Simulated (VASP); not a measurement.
All values below come from PBE GGA, VASP's PBE PAW potentials (set 64) (plane waves; VASP).

A VASP calculation is set up with these files.

### POSCAR
```
Tm
5.5223050
  0.3222308216  -0.5581201677   0.0000000000
  0.3222308216   0.5581201677   0.0000000000
  0.0000000000   0.0000000000   1.0000000185
Tm
2
Direct
  0.3333330000   0.6666670000   0.2364187149
  0.6666670000   0.3333330000   0.7500000000
```

### INCAR
```
! general
SYSTEM  = Tm
PREC    = Accurate
ENCUT   = 480
LREAL   = .FALSE.
LASPH   = .TRUE.

! electronic loop
EDIFF   = 1E-7
NELM    = 100
ALGO    = Normal
LMAXMIX = 6

! smearing
ISMEAR  = 1
SIGMA   = 0.1

! functional
GGA     = PE

! ions
ISIF    = 2

! output
LWAVE   = .FALSE.
LCHARG  = .FALSE.
```

KPOINTS:
```
Regular mesh
0
G
12 12 6
0 0 0
```

POTCAR, in this order: Tm_3 (PBE.64 set). Program: vasp_std.

What VASP printed:

**OUTCAR**
```
 ion  position               nearest neighbor table
   1  0.333  0.667  0.236-   2 3.38   2 3.38   2 3.38   2 3.50   2 3.50   2 3.50
   2  0.667  0.333  0.750-   1 3.38   1 3.38   1 3.38   1 3.50   1 3.50   1 3.50
  LATTYP: Found a hexagonal cell.
 ALAT       =     3.5589138161
 C/A-ratio  =     1.5516827289
 Subroutine PRICEL returns:
 Original cell was already a primitive cell.
 Subroutine GETGRP returns: Found 12 space group operations
The static configuration has the point symmetry C_3v.
 The point group associated with its full space group is D_3d.
The dynamic configuration has the point symmetry C_3v.
 Subroutine INISYM returns: Found 12 space group operations
 Subroutine IBZKPT returns following result:
 Found    100 irreducible k-points:

 Following reciprocal coordinates:
            Coordinates               Weight
  0.000000  0.000000  0.000000      1.000000
  0.083333  0.000000  0.000000      6.000000
  0.166667  0.000000  0.000000      6.000000
  0.250000  0.000000  0.000000      6.000000
  0.333333  0.000000  0.000000      6.000000
  0.416667  0.000000  0.000000      6.000000
  0.500000  0.000000  0.000000      3.000000
...
```

**OSZICAR**
```
       N       E                     dE             d eps       ncg     rms          rms(c)
DAV:   1     0.614301001501E+02    0.61430E+02   -0.81626E+03  2616   0.123E+03
DAV:   2    -0.444941524681E+01   -0.65880E+02   -0.64850E+02  2658   0.382E+02
DAV:   3    -0.881583443274E+01   -0.43664E+01   -0.40063E+01  4251   0.594E+01
DAV:   4    -0.894142978593E+01   -0.12560E+00   -0.12349E+00  4142   0.861E+00
DAV:   5    -0.894298382070E+01   -0.15540E-02   -0.15534E-02  3755   0.861E-01    0.237E+01
DAV:   6    -0.893002821578E+01    0.12956E-01   -0.59998E-02  4087   0.279E+00    0.140E+01
DAV:   7    -0.894310089998E+01   -0.13073E-01   -0.64758E-02  3990   0.291E+00    0.444E-01
DAV:   8    -0.894298397181E+01    0.11693E-03   -0.28366E-03  3470   0.472E-01    0.191E-01
DAV:   9    -0.894287554829E+01    0.10842E-03   -0.90010E-04  3829   0.288E-01    0.379E-02
DAV:  10    -0.894287112410E+01    0.44242E-05   -0.47698E-05  3516   0.712E-02    0.831E-03
DAV:  11    -0.894287005364E+01    0.10705E-05   -0.38115E-06  4232   0.237E-02    0.702E-03
DAV:  12    -0.894287028752E+01   -0.23388E-06   -0.18081E-07  2312   0.400E-03    0.536E-04
DAV:  13    -0.894287034593E+01   -0.58404E-07   -0.17650E-08  1910   0.239E-03
   1 F= -.89428703E+01 E0= -.89434840E+01  d E =0.184108E-02
```

**OUTCAR**
```
------------------------ aborting loop because EDIFF is reached ----------------------------------------
  FORCE on cell =-STRESS in cart. coord.  units (eV):
  Direction    XX          YY          ZZ          XY          YZ          ZX
  --------------------------------------------------------------------------------------
  Total        0.0506002      0.0506002      0.0663417      0.0000000      0.0000000      0.0000000
  in kB        1.3383715      1.3383715      1.7547327      0.0000000      0.0000000      0.0000000
  external PRESSURE =       1.4771586 kB  Pullay stress =       0.0000000 kB
  volume of cell :       60.57
      direct lattice vectors                 reciprocal lattice vectors
     1.779456877 -3.082109793  0.000000000     0.280984612 -0.162226538  0.000000000
     1.779456877  3.082109793  0.000000000     0.280984612  0.162226538  0.000000000
     0.000000000  0.000000000  5.522305102     0.000000000  0.000000000  0.181083801
 POSITION                                       TOTAL-FORCE (eV/Angst)
 -----------------------------------------------------------------------------------
      1.77946      1.02737      1.30558         0.000000     -0.000000      0.331642
      1.77946     -1.02737      4.14173        -0.000000      0.000000     -0.331642
 -----------------------------------------------------------------------------------
    total drift:                                0.000000      0.000059     -0.000002
  FREE ENERGIE OF THE ION-ELECTRON SYSTEM (eV)
  ---------------------------------------------------
  free  energy   TOTEN  =        -8.9428703459 eV

  energy  without entropy=       -8.9447114239  energy(sigma->0) =       -8.94348404
```
(Selected blocks of OUTCAR.)

The 4f electrons are frozen in the core of the lanthanide potential, so 4f levels, which can set the real gap, and their magnetism are missing.

The compound is Tm in the hcp structure. This cell was strained or had an atom moved on purpose.
